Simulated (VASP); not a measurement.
Given:

```xyz
2
Lattice="0.0000 3.2300 3.2300 3.2300 0.0000 3.2300 3.2300 3.2300 0.0000" Properties=species:S:1:pos:R:3 pbc="T T T"
Hg     0.0000     0.0000     0.0000
Te     1.6150     1.6150     1.6150
```

Computed with revTPSS meta-GGA, VASP's PBE PAW potentials (set 64) (plane waves; VASP). Run with 520 eV cut-off, 7×7×7 Γ-centred mesh, Gaussian smearing of 0.050 eV, potentials Hg Te.

Energy and stress use the plane-wave basis of the starting cell.

The ions, cell shape and volume are relaxed. Predict the relaxed structure.

```xyz
2
Lattice="0.0000 3.2901 3.2901 3.2901 0.0000 3.2901 3.2901 3.2901 0.0000" Properties=species:S:1:pos:R:3 pbc="T T T"
Hg     0.0000     0.0000     0.0000
Te     1.6450     1.6450     1.6450
```
Space group F-43m (216), at a tolerance of 0.03 Å.

How do energy and volume change from the first to the last step?

The energy (σ→0) changes by -13.4 meV/atom and the volume by +5.7 %, in 3 ionic steps.

The compound is HgTe in the zinc blende structure. This run relaxes it. Symmetry was kept, so distortions that lower it aren't found.
